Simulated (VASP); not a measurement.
## Zn$_{4}$O$_{2}$S$_{2}$ (ordered alloy cell): computed properties

All values below come from PBEsol GGA, VASP's PBE PAW potentials (set 64) (plane waves; VASP).

```json
{
 "space_group": "P3m1 (156)",
 "cell": "a = b = 3.5320 Å, c = 11.3705 Å, α = β = 90.00°, γ = 120.00°",
 "volume_per_atom": "15.36 Å³/atom",
 "band gap (over mesh and band path)": "none (metal, semimetal or under 0.01 eV)",
 "density": "4.83 g/cm³"
}
```

```cif
data_O2S2Zn4
_chemical_formula_sum 'Zn4 S2 O2'
_space_group_name_H-M_alt 'P3m1'
_space_group_IT_number 156
_space_group_name_Hall 'P 3 -2"'
_cell_length_a 3.53196
_cell_length_b 3.53196
_cell_length_c 11.37046
_cell_angle_alpha 90.000
_cell_angle_beta 90.000
_cell_angle_gamma 120.000
loop_
_atom_site_label
_atom_site_type_symbol
_atom_site_symmetry_multiplicity
_atom_site_Wyckoff_symbol
_atom_site_fract_x
_atom_site_fract_y
_atom_site_fract_z
_atom_site_occupancy
Zn1 Zn 1 a 0.00000 0.00000 0.25204 1
Zn2 Zn 1 c 0.66667 0.33333 0.96522 1
Zn3 Zn 1 a 0.00000 0.00000 0.75127 1
Zn4 Zn 1 c 0.66667 0.33333 0.53747 1
S1 S 1 a 0.00000 0.00000 0.45454 1
S2 S 1 c 0.66667 0.33333 0.16956 1
O1 O 1 a 0.00000 0.00000 0.92329 1
O2 O 1 c 0.66667 0.33333 0.71061 1
```

The structure was generated: Zn4O2S2 was put into an ordered model structure (P3m1), which need not be its known phase. It was relaxed first. Symmetry was kept, so distortions that lower it aren't found. PBEsol strongly underestimates the gaps of ZnO and ZnS, both semiconductors, so the missing gap here doesn't show that such a cell is really metallic.
